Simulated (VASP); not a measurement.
# TiIF in VASP: notebook

The runs below take TiIF through single point, with PBE.

Everything below comes from runs of VASP 6.6.1. Logs are shortened: lines on timing, memory, paths and dates and some standing lists are left out, and cuts for length are marked.

## Step 1: Starting point

The cell holds a slab with vacuum, 3 atoms: a = 3.683 Å, b = 3.683 Å, c = 15.990 Å, α = 90.00°, β = 90.00°, γ = 120.00°.

The cell was built by a generator and needn't be a form met in nature.

## Step 2: Single point, PBE, collinear spin, typed start

Input file INCAR:

```
SYSTEM = TiIF
ALGO = Normal
EDIFF = 1E-7
ENCUT = 520
GGA = PE
ISIF = 2
ISMEAR = -1
ISPIN = 2
LASPH = .TRUE.
LCHARG = .FALSE.
LMAXMIX = 4
LORBIT = 11
LREAL = .FALSE.
LWAVE = .FALSE.
MAGMOM = 1 0 0
NBANDS = 24
NELM = 150
PREC = Accurate
SIGMA = 0.05
```

Input file KPOINTS:

```
k-points
0
G
  8 8 1
  0 0 0
```

Input file POSCAR:

```
TiIF
1.0
    3.6831974764      0.0000000000      0.0000000000
   -1.8415987382      3.1897425818      0.0000000000
    0.0000000000      0.0000000000     15.9900000000
Ti F I
1 1 1
Direct
    0.0000000000      0.0000000000      0.5203221522
    0.3333333333      0.6666666667      0.5747294609
    0.6666666667      0.3333333333      0.4049483869
```

Potentials or basis: VASP PAW PBE potentials, release 64 (Ti_sv, F, I).

Command:

```bash
> cat potpaw_PBE.64/Ti_sv/POTCAR potpaw_PBE.64/F/POTCAR potpaw_PBE.64/I/POTCAR > POTCAR
> mpirun -np 1 vasp_std > vasp.out
```

OUTCAR:

```text
SYSTEM = TiIF
   EDIFF = 1E-7
   ENCUT = 520
   GGA = PE
   ISIF = 2
   ISMEAR = -1
   ISPIN = 2
   LASPH = .TRUE.
   LORBIT = 11
   LREAL = .FALSE.
   NELM = 150
   PREC = Accurate

 ion  position               nearest neighbor table
   1  0.000  0.000  0.520-   2 2.30   2 2.30   2 2.30   3 2.82   3 2.82   3 2.82
   2  0.333  0.667  0.575-   1 2.30   1 2.30   1 2.30
   3  0.667  0.333  0.405-   1 2.82   1 2.82   1 2.82

  LATTYP: Found a hexagonal cell.
 ALAT       =     3.6831974764
 C/A-ratio  =     4.3413365975

  Lattice vectors:

 A1 = (   3.6831974764,   0.0000000000,   0.0000000000)
 A2 = (  -1.8415987382,   3.1897425818,   0.0000000000)
 A3 = (   0.0000000000,   0.0000000000,  15.9900000000)

Analysis of symmetry for initial positions (statically):
=====================================================================
 Subroutine PRICEL returns:
 Original cell was already a primitive cell.

 Routine SETGRP: Setting up the symmetry group for a
 hexagonal supercell.

 Subroutine GETGRP returns: Found  6 space group operations
 (whereof  6 operations were pure point group operations)
 out of a pool of 24 trial point group operations.

The static configuration has the point symmetry C_3v.

Analysis of symmetry for dynamics (positions and initial velocities):
=====================================================================
 Subroutine PRICEL returns:
 Original cell was already a primitive cell.

 Routine SETGRP: Setting up the symmetry group for a
 hexagonal supercell.

 Subroutine GETGRP returns: Found  6 space group operations
 (whereof  6 operations were pure point group operations)
 out of a pool of 24 trial point group operations.

The dynamic configuration has the point symmetry C_3v.

Analysis of structural, dynamic, and magnetic symmetry:
=====================================================================
 Subroutine PRICEL returns:
 Original cell was already a primitive cell.

 Routine SETGRP: Setting up the symmetry group for a
 hexagonal supercell.

 Subroutine GETGRP returns: Found  6 space group operations
 (whereof  6 operations were pure point group operations)
 out of a pool of 24 trial point group operations.

The overall configuration has the point symmetry C_3v.

 Subroutine INISYM returns: Found  6 space group operations
 (whereof  6 operations are pure point group operations),
 and found     1 'primitive' translations

----------------------------------------------------------------------------------------

                                     Primitive cell

  volume of cell :     187.8577

  direct lattice vectors                    reciprocal lattice vectors
     3.683197476  0.000000000  0.000000000     0.271503227  0.156752461  0.000000000
    -1.841598738  3.189742582  0.000000000     0.000000000  0.313504922  0.000000000
     0.000000000  0.000000000 15.990000000     0.000000000  0.000000000  0.062539087

  length of vectors
     3.683197476  3.683197476 15.990000000     0.313504922  0.313504922  0.062539087

  position of ions in fractional coordinates (direct lattice)
     0.000000000  0.000000000  0.520322152
     0.333333333  0.666666667  0.574729461
     0.666666667  0.333333333  0.404948387

  ion indices of the primitive-cell ions
   primitive index   ion index
                 1           1
                 2           2
                 3           3

----------------------------------------------------------------------------------------

 KPOINTS: k-points

Automatic generation of k-mesh.
 Grid dimensions read from file:
 generate k-points for:    8    8    1

 Generating k-lattice:

  Cartesian coordinates                     Fractional coordinates (reciprocal lattice)
     0.033937903  0.019594058  0.000000000     0.125000000  0.000000000  0.000000000
     0.000000000  0.039188115  0.000000000     0.000000000  0.125000000  0.000000000
     0.000000000  0.000000000  0.062539087     0.000000000  0.000000000  1.000000000

  Length of vectors
     0.039188115  0.039188115  0.062539087

  Shift w.r.t. Gamma in fractional coordinates (k-lattice)
     0.000000000  0.000000000  0.000000000

 Subroutine IBZKPT returns following result:
 ===========================================

 Found     10 irreducible k-points:

 Following reciprocal coordinates:
            Coordinates               Weight
  0.000000  0.000000  0.000000      1.000000
  0.125000  0.000000  0.000000      6.000000
  0.250000  0.000000  0.000000      6.000000
  0.375000  0.000000  0.000000      6.000000
  0.500000  0.000000  0.000000      3.000000
  0.125000  0.125000  0.000000      6.000000
  0.250000  0.125000  0.000000     12.000000
  0.375000  0.125000  0.000000     12.000000
  0.250000  0.250000  0.000000      6.000000
  0.375000  0.250000  0.000000      6.000000
   k-points           NKPTS =     10   k-points in BZ     NKDIM =     10   number of bands    NBANDS=     24
   number of dos      NEDOS =    301   number of ions     NIONS =      3
   total plane-waves  NPLWV =  94080
   dimension x,y,z NGX =    28 NGY =   28 NGZ =  120
   dimension x,y,z NGXF=    56 NGYF=   56 NGZF=  240
   ions per type =               1   1   1
   NGX,Y,Z   is equivalent  to a cutoff of  12.64, 12.64, 12.48 a.u.
   NGXF,Y,Z  is equivalent  to a cutoff of  25.28, 25.28, 24.95 a.u.
 SYSTEM =  TiIF
   PREC   = accura    normal or accurate (medium, high low for compatibility)
   ISTART =      0    job   : 0-new  1-cont  2-samecut
   ICHARG =      2    charge: 1-file 2-atom 10-const
   ISPIN  =      2    spin polarized calculation?
   LNONCOLLINEAR =      F non collinear calculations
   LSORBIT =      F    spin-orbit coupling
   LASPH  =      T    aspherical Exc in radial PAW
   ENCUT  =  520.0 eV  38.22 Ry    6.18 a.u.   6.85  6.85 29.73*2*pi/ulx,y,z
   NELM   =    150;   NELMIN=  2; NELMDL= -5     # of ELM steps
   EDIFF  = 0.1E-06   stopping-criterion for ELM
   LREAL  =      F    real-space projection
   EDIFFG = 0.1E-05   stopping-criterion for IOM
   NSW    =      0    number of steps for IOM
   IBRION =     -1    ionic relax: 0-MD 1-quasi-New 2-CG
   NFREE  =      0    steps in history (QN), initial steepest desc. (CG)
   ISIF   =      2    stress and relaxation
   ISYM   =      2    0-nonsym 1-usesym 2-fastsym
   POTIM  = 0.5000    time-step for ionic-motion
   TEBEG  =    0.0;   TEEND  =   0.0 temperature during run
   PSTRESS=    0.0 pullay stress
   NELECT =      26.0000    total number of electrons
   NUPDOWN=      -1.0000    fix difference up-down
   EMIN   =  10.00;   EMAX   =-10.00  energy-range for DOS
   EFERMI =   0.00;   METHOD = LEGACY
   ISMEAR =    -1;   SIGMA  =   0.05  broadening in eV -4-tet -1-fermi 0-gaus
   EFERMI_NEDOS =   21; number of points for ismear=-14 and -15
   IALGO  =     38    algorithm
   IMIX   =      4    mixing-type and parameters
     AMIX     =   0.40;   BMIX     =  1.00
     AMIX_MAG =   1.60;   BMIX_MAG =  1.00
  volume/ion in A,a.u.               =      62.62       422.58
  Fermi-wavevector in a.u.,A,eV,Ry     =   0.846817  1.600252  9.756725  0.717099
  Thomas-Fermi vector in A             =   1.962224
   LORBIT       =     11    0 simple, 1 ext, 2 COOP (PROOUT), +10 PAW based schemes
   GGA     = PE    functional components
   LHFCALC =     F    Hartree Fock is set to
   AEXX    =    0.0000 exact exchange contribution
   IVDW    =     0    specifies the selected vdW correction
   LEPSILON=     F    determine dielectric tensor
   LRPA    =     F    only Hartree local field effects (RPA)
 spin polarized calculation
  energy-cutoff  :      520.00
  volume of cell :      187.86
 maximum number of plane-waves:      5082
 NGX is ok and might be reduce to    28
   NGX = 13   NGY = 13   NGZ = 59

 number of electron      25.9999999 magnetization       2.0000049

 Free energy of the ion-electron system (eV)
  ---------------------------------------------------
  ext. energy  EPLUGINS =         0.00000000
  ---------------------------------------------------
  free energy    TOTEN  =       -15.47602144 eV

  energy without entropy =      -15.43951743  energy(sigma->0) =      -15.45776943

 E-fermi :   0.1597     XC(G=0):  -3.8451

 val. band max:        0.1490156320   @ k =   0.3750   0.1250   0.0000
 cond. band min:       0.1693047953   @ k =   0.3750   0.0000   0.0000
 fundamental gap:      0.0202891634
 Fermi energy:         0.1596991023

 spin component 1

 k-point     1 :       0.0000    0.0000    0.0000
  band No.  band energies     occupation
      1     -58.0296      1.00000
      2     -34.3410      1.00000
      3     -34.3410      1.00000
      4     -34.3234      1.00000
      5     -24.9014      1.00000
      6     -14.8874      1.00000
[... 16 lines left out ...]
     23       5.9443      0.00000
     24       7.5904      0.00000
[... 219 lines left out ...]
      1     -58.0246      1.00000
      2     -34.4033      1.00000
      3     -34.3751      1.00000
      4     -34.3069      1.00000
      5     -24.8228      1.00000
      6     -13.7431      1.00000
[... 16 lines left out ...]
     23       7.3055      0.00000
     24       7.5151      0.00000
 Fermi energy:         0.1596991023

 spin component 2

 k-point     1 :       0.0000    0.0000    0.0000
  band No.  band energies     occupation
      1     -56.4771      1.00000
      2     -32.8382      1.00000
      3     -32.8382      1.00000
      4     -32.6686      1.00000
      5     -24.8216      1.00000
      6     -14.8588      1.00000
[... 16 lines left out ...]
     23       6.1731      0.00000
     24       7.9084      0.00000
[... 220 lines left out ...]
      2     -32.9110      1.00000
      3     -32.8751      1.00000
      4     -32.6476      1.00000
      5     -24.7408      1.00000
      6     -13.7456      1.00000
[... 16 lines left out ...]
     23       7.5345      0.00000
     24       7.7876      0.00000

------------------------ aborting loop because EDIFF is reached ----------------------------------------

  FORCE on cell =-STRESS in cart. coord.  units (eV):
  Direction    XX          YY          ZZ          XY          YZ          ZX
  --------------------------------------------------------------------------------------
  -------------------------------------------------------------------------------------
  Total        0.0254998      0.0254998     -0.0134028      0.0000000      0.0000000      0.0000000
  in kB        0.2174796      0.2174796     -0.1143083      0.0000000      0.0000000      0.0000000
  external PRESSURE =       0.1068836 kB  Pullay stress =       0.0000000 kB

 VOLUME and BASIS-vectors are now :
 -----------------------------------------------------------------------------
  energy-cutoff  :      520.00
  volume of cell :      187.86
      direct lattice vectors                 reciprocal lattice vectors
     3.683197476  0.000000000  0.000000000     0.271503227  0.156752461  0.000000000
    -1.841598738  3.189742582  0.000000000     0.000000000  0.313504922  0.000000000
     0.000000000  0.000000000 15.990000000     0.000000000  0.000000000  0.062539087

 POSITION                                       TOTAL-FORCE (eV/Angst)
 -----------------------------------------------------------------------------------
      0.00000      0.00000      8.31995         0.000000     -0.000000      0.001372
     -0.00000      2.12650      9.18992        -0.000000      0.000000      0.012460
      1.84160      1.06325      6.47512         0.000000     -0.000000     -0.013832
 -----------------------------------------------------------------------------------
    total drift:                                0.000001     -0.000001     -0.000689

  FREE ENERGIE OF THE ION-ELECTRON SYSTEM (eV)
  ---------------------------------------------------
  free  energy   TOTEN  =       -15.4760214383 eV

  energy  without entropy=      -15.4395174283  energy(sigma->0) =      -15.45776943

 total charge

# of ion       s       p       d       tot
------------------------------------------
    1        2.098   6.037   1.994  10.130
    2        1.732   4.333   0.000   6.065
    3        1.510   2.827   0.036   4.373
--------------------------------------------------
tot          5.341  13.197   2.030  20.568

 magnetization (x)

# of ion       s       p       d       tot
------------------------------------------
    1        0.012   0.010   1.569   1.591
    2        0.001   0.033   0.000   0.034
    3       -0.002  -0.039   0.015  -0.025
--------------------------------------------------
tot          0.011   0.004   1.584   1.600
```

It took 2 min on 1 thread of Intel Xeon Platinum 8488C (Sapphire Rapids), shared host; peak memory 0.4 GiB.

What came out:

| Property | Result |
| --- | --- |
| Free energy | -15.4760 eV |
| Largest force | 0.014 eV/Å |
| Band gap on the k mesh | none (metal or under the smearing width) |
| Net moment | 2.00 μB per cell |
| Site moments | Ti +1.59; F +0.03; I -0.03 μB |
| Valence electrons inside the program's atomic spheres | Ti 10.13; F 6.07; I 4.37 |

Forces on the atoms (eV/Å):
```
Ti   0.000  0.000  0.001
F    0.000  0.000  0.012
I    0.000  0.000 -0.014
```

Levels at points of the mesh, in eV from the Fermi level:
Spin up:
```
           k point  band 10  band 11  band 12  band 13  band 14  band 15  band 16  band 17  band 18  band 19
(0.00, 0.00, 0.00)    -4.99    -2.28    -2.28    -0.49    -0.45    -0.45     0.79     1.52     1.52     2.77
(0.50, 0.00, 0.00)    -6.00    -4.42    -3.46    -0.89     0.04     0.20     1.42     1.44     2.91     3.74
```
Spin down:
| k point | band 9 | band 10 | band 11 | band 12 | band 13 | band 14 | band 15 | band 16 |
| --- | --- | --- | --- | --- | --- | --- | --- | --- |
| (0.00, 0.00, 0.00) | -6.79 | -4.87 | -2.18 | -2.18 | 1.02 | 1.28 | 1.28 | 1.42 |
| (0.50, 0.00, 0.00) | -6.69 | -5.87 | -4.29 | -3.31 | 0.63 | 1.82 | 2.03 | 2.19 |

Caveat: semilocal functionals often make such compounds metallic where correlation or magnetic order opens a gap, which also shifts bond lengths. The run has no spin-orbit coupling, so splittings on I are missing.

## Step 3: Single point, PBE, collinear spin, typed start

Input file INCAR:

```
ALGO = Normal
EDIFF = 1E-7
ENCUT = 520
GGA = PE
ISIF = 2
ISMEAR = -1
ISPIN = 2
LASPH = True
LCHARG = False
LMAXMIX = 4
LORBIT = 11
LREAL = False
LWAVE = False
MAGMOM = 1 0 0
NBANDS = 24
NELM = 150
PREC = Accurate
SIGMA = 0.05
```

Input file KPOINTS:

```
k-points
0
Gamma
  8 8 1
```

POSCAR is that of step 2.

Potentials or basis: VASP PAW PBE potentials, release 64 (Ti_sv, F, I).

Command:

```bash
> cat potpaw_PBE.64/Ti_sv/POTCAR potpaw_PBE.64/F/POTCAR potpaw_PBE.64/I/POTCAR > POTCAR
> mpirun -np 1 vasp_std > vasp.out
```

OUTCAR:

```text
EDIFF = 1E-7
   ENCUT = 520
   GGA = PE
   ISIF = 2
   ISMEAR = -1
   ISPIN = 2
   LASPH = True
   LORBIT = 11
   LREAL = False
   NELM = 150
   PREC = Accurate

 ion  position               nearest neighbor table
   1  0.000  0.000  0.520-   2 2.30   2 2.30   2 2.30   3 2.82   3 2.82   3 2.82
   2  0.333  0.667  0.575-   1 2.30   1 2.30   1 2.30
   3  0.667  0.333  0.405-   1 2.82   1 2.82   1 2.82

  LATTYP: Found a hexagonal cell.
 ALAT       =     3.6831974764
 C/A-ratio  =     4.3413365975

  Lattice vectors:

 A1 = (   3.6831974764,   0.0000000000,   0.0000000000)
 A2 = (  -1.8415987382,   3.1897425818,   0.0000000000)
[... 742 lines left out ...]
  energy-cutoff  :      520.00
  volume of cell :      187.86
      direct lattice vectors                 reciprocal lattice vectors
     3.683197476  0.000000000  0.000000000     0.271503227  0.156752461  0.000000000
    -1.841598738  3.189742582  0.000000000     0.000000000  0.313504922  0.000000000
     0.000000000  0.000000000 15.990000000     0.000000000  0.000000000  0.062539087

 POSITION                                       TOTAL-FORCE (eV/Angst)
 -----------------------------------------------------------------------------------
      0.00000      0.00000      8.31995         0.000000     -0.000000      0.001372
     -0.00000      2.12650      9.18992        -0.000000      0.000000      0.012460
      1.84160      1.06325      6.47512         0.000000     -0.000000     -0.013832
 -----------------------------------------------------------------------------------
    total drift:                                0.000001     -0.000001     -0.000689

  FREE ENERGIE OF THE ION-ELECTRON SYSTEM (eV)
  ---------------------------------------------------
  free  energy   TOTEN  =       -15.4760214383 eV

  energy  without entropy=      -15.4395174283  energy(sigma->0) =      -15.45776943

 total charge

# of ion       s       p       d       tot
------------------------------------------
    1        2.098   6.037   1.994  10.130
    2        1.732   4.333   0.000   6.065
    3        1.510   2.827   0.036   4.373
--------------------------------------------------
tot          5.341  13.197   2.030  20.568

 magnetization (x)

# of ion       s       p       d       tot
------------------------------------------
    1        0.012   0.010   1.569   1.591
    2        0.001   0.033   0.000   0.034
    3       -0.002  -0.039   0.015  -0.025
--------------------------------------------------
tot          0.011   0.004   1.584   1.600
```

It took 2.1 min on 1 thread of Intel Xeon Platinum 8488C (Sapphire Rapids), shared host; peak memory 0.41 GiB.

What came out:

```yaml
Free_energy: -15.4760 eV
Largest_force: 0.014 eV/Å
Band_gap_on_the_k_mesh: none (metal or under the smearing width)
Net_moment: 2.00 μB per cell
Site_moments: Ti +1.59; F +0.03; I -0.03 μB
Valence_electrons_inside_the_program's_atomic_spheres: Ti 10.13; F 6.07; I 4.37
```

Forces on the atoms (eV/Å):
```
Ti   0.000  0.000  0.001
F    0.000  0.000  0.012
I    0.000  0.000 -0.014
```

Caveat: semilocal functionals often make such compounds metallic where correlation or magnetic order opens a gap, which also shifts bond lengths. The run has no spin-orbit coupling, so splittings on I are missing.
